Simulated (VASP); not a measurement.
# Which face does Pt expose?, part 4 of 5

Aim: compare the low-index faces of Pt at one level of theory.

VASP 6.6.1; PBEsol; plane waves and PAW (Pt).

So far. Step 5 (Potential and states of the slab, 7 atoms, face Pt(111)): The vacuum level lies 5.77 eV above the Fermi level at the upper face; both faces agree, as the slab has next to no dipole. Step 6 (Surface relaxation, 7 atoms, face Pt(100)): The run ended after 13 ionic steps, 0.026 eV below its first step, once the forces on the free atoms met EDIFFG = -0.03.

### Step 7. Vacuum level and density of states, 7 atoms, face Pt(100)

Contents of INCAR:

```
SYSTEM = Pt
PREC = Normal
ENCUT = 320
EDIFF = 1E-06
NELM = 120
ISMEAR = 1
SIGMA = 0.15
LREAL = .FALSE.
ALGO = Fast
GGA = PS
NBANDS = 43
LORBIT = 11
LWAVE = .FALSE.
LCHARG = .TRUE.
KPAR = 4
IDIPOL = 3
LDIPOL = .TRUE.
DIPOL = 0.5 0.5 0.5
LVHAR = .TRUE.
LVACPOTAV = .TRUE.
NEDOS = 1500
```

Contents of POSCAR:

```
Pt
1.0
    2.7691764907      0.0000000000      0.0000000000
    0.0000000000      2.7691764907      0.0000000000
    0.0000000000      0.0000000000     26.7486208494
Pt
7
Direct
    0.0000000000      0.0000000000      0.2826114895
    0.5000000000      0.5000000000      0.3538106042
    0.0000000000      0.0000000000      0.4267358634
    0.5000000000      0.5000000000      0.5000000000
    0.0000000000      0.0000000000      0.5732641366
    0.5000000000      0.5000000000      0.6461893958
    0.0000000000      0.0000000000      0.7173885105
```

Contents of KPOINTS:

```
Automatic mesh
0
Gamma
11 11 1
0 0 0
```

PAW data sets: Pt (PBE family, release 64).

Command:

```sh
> mpirun -np 4 vasp_std
```

Log:

```text
[... set-up lines as in an earlier step ...]
 entering main loop
       N       E                     dE             d eps       ncg     rms          rms(c)
DAV:   1     0.365072655775E+03    0.36507E+03   -0.25965E+04  1822   0.991E+02
DAV:   2    -0.296768706725E+02   -0.39475E+03   -0.37517E+03  2184   0.253E+02
DAV:   3    -0.491425240043E+02   -0.19466E+02   -0.18418E+02  2171   0.522E+01
DAV:   4    -0.498221215784E+02   -0.67960E+00   -0.66466E+00  2229   0.967E+00
DAV:   5    -0.498443413475E+02   -0.22220E-01   -0.21947E-01  2133   0.171E+00    0.328E+01
RMM:   6    -0.532576332651E+02   -0.34133E+01   -0.89505E+00  1922   0.143E+01    0.316E+01
RMM:   7    -0.570124436692E+02   -0.37548E+01   -0.14282E+01  2059   0.130E+01    0.263E+01
RMM:   8    -0.581242552079E+02   -0.11118E+01   -0.16523E+01  2071   0.150E+01    0.264E+01
RMM:   9    -0.489962558327E+02    0.91280E+01   -0.54167E+00  1875   0.966E+00    0.123E+01
RMM:  10    -0.480207907037E+02    0.97547E+00   -0.69216E+00  1995   0.975E+00    0.106E+01
RMM:  11    -0.468691829566E+02    0.11516E+01   -0.16634E+00  1916   0.525E+00    0.656E+00
RMM:  12    -0.467834563563E+02    0.85727E-01   -0.54633E-01  1898   0.262E+00    0.555E+00
RMM:  13    -0.466683245990E+02    0.11513E+00   -0.76735E-02  1993   0.882E-01    0.392E+00
RMM:  14    -0.466079235193E+02    0.60401E-01   -0.17612E-02  1973   0.457E-01    0.197E+00
RMM:  15    -0.466293181175E+02   -0.21395E-01   -0.23117E-02  1993   0.637E-01    0.235E+00
RMM:  16    -0.465922036761E+02    0.37114E-01   -0.12142E-02  1999   0.405E-01    0.570E-01
RMM:  17    -0.465913577861E+02    0.84589E-03   -0.23964E-03  2036   0.154E-01    0.374E-01
RMM:  18    -0.465908668159E+02    0.49097E-03   -0.15268E-03  1957   0.158E-01    0.183E-01
RMM:  19    -0.465909170784E+02   -0.50263E-04   -0.45242E-04  2120   0.757E-02    0.169E-01
RMM:  20    -0.465907793826E+02    0.13770E-03   -0.13602E-04  2019   0.428E-02    0.929E-02
RMM:  21    -0.465907423142E+02    0.37068E-04   -0.63830E-05  1990   0.287E-02    0.396E-02
RMM:  22    -0.465907398788E+02    0.24355E-05   -0.20837E-05  1916   0.189E-02    0.120E-02
RMM:  23    -0.465907484504E+02   -0.85716E-05   -0.63573E-06  1597   0.872E-03    0.185E-02
RMM:  24    -0.465907536313E+02   -0.51810E-05   -0.26949E-06  1251   0.539E-03    0.344E-03
RMM:  25    -0.465907630837E+02   -0.94523E-05   -0.21246E-06  1224   0.453E-03    0.389E-03
RMM:  26    -0.465907681381E+02   -0.50544E-05   -0.59227E-07  1097   0.291E-03    0.388E-03
RMM:  27    -0.465907728878E+02   -0.47497E-05   -0.57495E-07  1097   0.272E-03    0.541E-03
RMM:  28    -0.465907740830E+02   -0.11952E-05   -0.12442E-07   791   0.157E-03    0.173E-03
RMM:  29    -0.465907759568E+02   -0.18739E-05   -0.85394E-08   814   0.157E-03    0.643E-04
RMM:  30    -0.465907772598E+02   -0.13029E-05   -0.31304E-08   472   0.111E-03    0.838E-04
RMM:  31    -0.465907775770E+02   -0.31726E-06   -0.80235E-09   226   0.835E-04
 [... a notice as in an earlier step ...]

   1 F= -.46590778E+02 E0= -.46584212E+02  d E =-.196969E-01
```

Run time: 40 s. Hardware: 4 MPI ranks of AMD EPYC 7R43, shared host; peak memory 0.62 GiB; 2.6 min of CPU time.

From OUTCAR (step 7):

```text
   NELECT =      70.0000    total number of electrons

 dipolmoment           0.000000      0.000000     -0.000000 electrons x Angstroem

 E-fermi :   2.8603

 k-point     1 :       0.0000    0.0000    0.0000
  band No.  band energies     occupation
    ...
     33       2.1875      2.00000
     34       2.2000      2.00000
     35       2.6087      2.03905
     36       2.8197      1.43994
     37       2.8197      1.43994
     38       2.9436      0.20257
     39       2.9882     -0.00455
     40       3.2521     -0.00139
     41       3.2521     -0.00139
     42       4.0386     -0.00000
    ...

  Total       -4.0839420     -4.0839420     -0.8896971      0.0000000     -0.0000000      0.0000000
  in kB      -31.8997646    -31.8997646     -6.9494447      0.0000000     -0.0000000      0.0000000
  external PRESSURE =     -23.5829913 kB  Pullay stress =       0.0000000 kB

 POSITION                                       TOTAL-FORCE (eV/Angst)
 -----------------------------------------------------------------------------------
      0.00000      0.00000      7.55947         0.000000      0.000000      0.036152
      1.38459      1.38459      9.46395        -0.000000     -0.000000     -0.017116
      0.00000      0.00000     11.41460         0.000000     -0.000000     -0.014676
      1.38459      1.38459     13.37431        -0.000000      0.000000      0.000000
      0.00000      0.00000     15.33403        -0.000000     -0.000000      0.014676
      1.38459      1.38459     17.28468         0.000000      0.000000      0.017116
      0.00000      0.00000     19.18915        -0.000000      0.000000     -0.036152
 -----------------------------------------------------------------------------------
    total drift:                                0.000000      0.000000     -0.000000

  FREE ENERGIE OF THE ION-ELECTRON SYSTEM (eV)
  ---------------------------------------------------
  free  energy   TOTEN  =       -46.5907775770 eV

  energy  without entropy=      -46.5710807220  energy(sigma->0) =      -46.58421196

 vacuum level on the upper side and lower side of the slab         8.665         8.665

[... 7 parts as in an earlier step ...]

[... 10 further parts left out ...]
```

This step gave:

```
electronic cycles                          : 31
vacuum levels                              : 8.665, 8.665 eV
work functions of the upper and lower face : 5.805, 5.805 eV
```

The planar average of the electrostatic potential oscillates, so the rows of the table below give means over windows of 2.01 Å about each position, cut where the curve ends. Its maxima inside the range that stand out by 2 % of the span (Å: eV): 8.5: -3.43, 10.5: -3.00, 12.4: -2.78, 14.4: -2.78, 16.3: -3.00, 18.3: -3.43. Its minima: 7.6: -17.8, 9.5: -18.2, 11.4: -18.2, 13.4: -18.2, 15.4: -18.2, 17.3: -18.2, 19.2: -17.8.

Zero at the Fermi level. Planar average of the electrostatic potential against height; means over each step:

height (Å), planar average of the electrostatic potential (eV) and a bar from the least value:
```
     1.00        5.8 ##############################
     3.01        5.8 ##############################
     5.02        5.7 ##############################
     7.03       -7.5 #######
     9.04      -11.4 
    11.05      -11.2 
    13.06      -11.1 #
    15.07      -11.1 #
    17.08      -11.1 #
    19.09      -10.3 ##
    21.10        4.9 ############################
    23.11        5.8 ##############################
    25.12        5.8 ##############################
```

Density of states in the PAW spheres, an atom over height of the layer and energy from the Fermi level.

Values in states/eV, 22 rows by 7 columns, each cell a mean:
```
0.64 0.67 0.75 0.72 0.75 0.67 0.64
1.93 1.98 1.87 1.81 1.87 1.98 1.93
1.57 1.49 1.20 1.15 1.20 1.49 1.57
1.97 1.18 1.05 1.43 1.05 1.18 1.97
2.01 1.10 1.02 0.94 1.02 1.10 2.01
1.51 1.01 1.14 1.17 1.14 1.01 1.51
2.11 1.09 1.52 1.25 1.52 1.09 2.11
1.65 0.92 1.14 1.38 1.14 0.92 1.65
1.66 0.97 0.92 1.12 0.92 0.97 1.66
1.59 1.46 1.39 1.30 1.39 1.46 1.59
1.44 1.92 2.05 1.85 2.05 1.92 1.44
1.05 1.37 1.77 1.57 1.77 1.37 1.05
0.99 1.25 1.41 1.50 1.41 1.25 0.99
0.87 1.16 1.22 1.16 1.22 1.16 0.87
0.95 1.31 0.95 1.11 0.95 1.31 0.95
0.68 1.24 0.84 1.05 0.84 1.24 0.68
0.91 1.72 1.16 1.03 1.16 1.72 0.91
0.57 1.30 1.28 1.17 1.28 1.30 0.57
0.32 0.95 1.18 1.04 1.18 0.95 0.32
0.17 0.50 0.65 0.60 0.65 0.50 0.17
0.09 0.27 0.33 0.38 0.33 0.27 0.09
0.08 0.19 0.15 0.14 0.15 0.19 0.08
```
Columns: height of the layer (Å) from 7.6 to 19.2; rows upwards: energy from the Fermi level (eV) from -7.9 to 0.5.

Valence density in the ca plane at fractional y = 0.000, with atoms of Pt within 0.2 Å of it. It is the smooth field of the valence electrons, not physical close to the nuclei.

Values in e/Å³, 5 rows by 16 columns, each cell a mean:
```
0.7 0.2 1.0 2.3 0.5 0.2 1.2 2.2 0.4 0.2 1.5 2.0 0.2 0.0 0.0 0.0
0.4 0.3 0.4 0.8 0.3 0.3 0.5 0.8 0.3 0.3 0.6 0.7 0.1 0.0 0.0 0.0
0.3 0.3 0.3 0.4 0.3 0.3 0.3 0.4 0.3 0.3 0.3 0.4 0.1 0.0 0.0 0.0
0.5 0.2 0.6 1.3 0.4 0.2 0.7 1.2 0.3 0.3 0.8 1.1 0.1 0.0 0.0 0.0
0.8 0.2 1.2 2.8 0.6 0.2 1.4 2.7 0.5 0.2 1.8 2.5 0.2 0.0 0.0 0.0
```
Columns run along c (16.0 Å, from fractional 0.31 to 0.90 of the cell), rows up along a (2.8 Å). Atoms in or near the plane, at fractional coordinates: Pt at (0.43, 0.00), Pt at (0.57, 0.00), Pt at (0.72, 0.00).

The map of layer states is cut here 0.5 eV above the Fermi level, so it leaves out the states above that.

The vacuum level lies 5.80 eV above the Fermi level at the upper face; both faces agree, as the slab has next to no dipole.

The program found no field-free point at its default tolerance, but its printed level agrees with the flat part of the planar average.

On this mesh the fine structure of the density of states is sampling noise, and high empty states may be cut by the number of bands.

### Step 8. Surface relaxation, 9 atoms, face Pt(110)

System of this step: Pt(110). The cell holds 9 atoms: 9 Pt. Cell: a = 3.916 Å, b = 2.769 Å, c = 26.077 Å, α = 90.0°, β = 90.0°, γ = 90.0°. It derives from Pt. 9 layers of fcc Pt, cut at this functional's lattice. Vacuum lies along c.

Contents of INCAR:

```
SYSTEM = Pt
PREC = Normal
ENCUT = 320
EDIFF = 1E-05
NELM = 120
ISMEAR = 1
SIGMA = 0.15
LREAL = .FALSE.
ALGO = Fast
GGA = PS
NBANDS = 55
LORBIT = 11
LWAVE = .FALSE.
LCHARG = .FALSE.
KPAR = 4
IBRION = 2
NSW = 40
ISIF = 2
EDIFFG = -0.03
POTIM = 0.4
MAXMIX = 40
```

Contents of POSCAR:

```
Pt
1.0
    3.9162069498      0.0000000000      0.0000000000
    0.0000000000      2.7691764907      0.0000000000
    0.0000000000      0.0000000000     26.0767059629
Pt
9
Direct
    0.0000000000      0.0000000000      0.2876130100
    0.5000000000      0.5000000000      0.3407097600
    0.0000000000      0.0000000000      0.3938065100
    0.5000000000      0.5000000000      0.4469032500
    0.0000000000      0.0000000000      0.5000000000
    0.5000000000      0.5000000000      0.5530967500
    0.0000000000      0.0000000000      0.6061934900
    0.5000000000      0.5000000000      0.6592902400
    0.0000000000      0.0000000000      0.7123869900
```

Contents of KPOINTS:

```
Automatic mesh
0
Gamma
8 11 1
0 0 0
```

Command:

```sh
> mpirun -np 4 vasp_std
```

Log:

```text
[banner, memory and clock lines left out]
running    4 mpi-ranks, on    1 nodes
[...]
[... a notice as in an earlier step ...]

 LDA part: xc-table for (Slater+PW92), standard interpolation
 POSCAR, INCAR and KPOINTS ok, starting setup
[...]
entering main loop
       N       E                     dE             d eps       ncg     rms          rms(c)
DAV:   1     0.467651166473E+03    0.46765E+03   -0.32780E+04  3340   0.986E+02
DAV:   2    -0.360810115145E+02   -0.50373E+03   -0.47538E+03  3978   0.251E+02
DAV:   3    -0.626298022763E+02   -0.26549E+02   -0.24611E+02  3969   0.533E+01
DAV:   4    -0.635026241548E+02   -0.87282E+00   -0.84452E+00  4212   0.963E+00
[...]
RMM:  20    -0.593680442194E+02    0.22440E-05   -0.16841E-04  3433   0.317E-02    0.193E-02
RMM:  21    -0.593680683223E+02   -0.24103E-04   -0.74542E-05  2971   0.260E-02    0.433E-02
RMM:  22    -0.593680676328E+02    0.68946E-06   -0.17836E-05  1948   0.160E-02
   1 F= -.59368068E+02 E0= -.59362199E+02  d E =-.593681E+02
[... from here on, the cycles between the ionic steps are left out ...]
   2 F= -.59486834E+02 E0= -.59480684E+02  d E =-.118766E+00
   3 F= -.59569245E+02 E0= -.59565026E+02  d E =-.201177E+00
   4 F= -.59583717E+02 E0= -.59580608E+02  d E =-.144724E-01
   5 F= -.59584733E+02 E0= -.59581905E+02  d E =-.154887E-01
   6 F= -.59584778E+02 E0= -.59582010E+02  d E =-.155335E-01
   7 F= -.59584766E+02 E0= -.59581972E+02  d E =-.155210E-01
   8 F= -.59585746E+02 E0= -.59583019E+02  d E =-.980039E-03
   9 F= -.59586482E+02 E0= -.59583817E+02  d E =-.171602E-02
  10 F= -.59587430E+02 E0= -.59584893E+02  d E =-.266479E-02
  11 F= -.59587124E+02 E0= -.59584859E+02  d E =-.235812E-02
  12 F= -.59587656E+02 E0= -.59585215E+02  d E =-.289005E-02
  13 F= -.59588485E+02 E0= -.59586056E+02  d E =-.829439E-03
  14 F= -.59588608E+02 E0= -.59586174E+02  d E =-.952876E-03
  15 F= -.59588848E+02 E0= -.59586250E+02  d E =-.239184E-03
 trial-energy change:   -0.000239  1 .order   -0.000200   -0.000453    0.000053
 step:   2.0304(harm=  2.0304)  dis= 0.00434  next Energy=   -59.588811 (dE=-0.203E-03)
 reached required accuracy - stopping structural energy minimisation
```

Elapsed: 6.2 min, on 4 MPI ranks; peak memory 1 GiB; 25 min of CPU time.

From OUTCAR (step 8):

```text
  Total       -1.4581487     -5.7449793     -0.8540795      0.0000000      0.0000000      0.0000000
  in kB       -8.2612050    -32.5484303     -4.8388244      0.0000000      0.0000000      0.0000000
  external PRESSURE =     -15.2161532 kB  Pullay stress =       0.0000000 kB

 POSITION                                       TOTAL-FORCE (eV/Angst)
 -----------------------------------------------------------------------------------
      3.91621      0.00000      7.64219         0.000000      0.000000     -0.004510
      1.95810      1.38459      8.79715         0.000000      0.000000      0.000663
      3.91621      0.00000     10.30720         0.000000     -0.000000      0.011541
      1.95810      1.38459     11.64893         0.000000     -0.000000     -0.003547
      3.91621      2.76918     13.03835         0.000000     -0.000000      0.000000
      1.95810      1.38459     14.42778         0.000000     -0.000000      0.003547
      3.91621      2.76918     15.76950        -0.000000     -0.000000     -0.011541
      1.95810      1.38459     17.27956         0.000000     -0.000000     -0.000663
      3.91621      2.76918     18.43452         0.000000     -0.000000      0.004510
 -----------------------------------------------------------------------------------
    total drift:                                0.000000     -0.000000      0.000000

  FREE ENERGIE OF THE ION-ELECTRON SYSTEM (eV)
  ---------------------------------------------------
  free  energy   TOTEN  =       -59.5888476583 eV

  energy  without entropy=      -59.5810544062  energy(sigma->0) =      -59.58624991

[... 1 part as in an earlier step ...]

[... 3 further parts left out ...]
[key lines of the parts left out:]
E-fermi :   2.4714
```

The run keeps the 8 symmetry operations of its start, so it cannot find a distortion of lower symmetry.

(Part 4 of 5 ends here.)

[Lines on the potential files, build, host, timing and source positions are cut from VASP's logs without a mark.]

[Logs are printed without paths, hosts, clocks, repeated set-up lines and the standing remarks that a program may print on its own settings, such as how far it seeks lower states.]

[Hosts, paths, dates, database ids (printed as entryN), source tags and the programs' standing remarks are cut or masked in the printed files.]

[Runs that stopped without an error message from VASP are left out.]

[In band tables of VASP the shares of atoms and orbitals are scaled to a sum of 1 inside the atoms' spheres.]
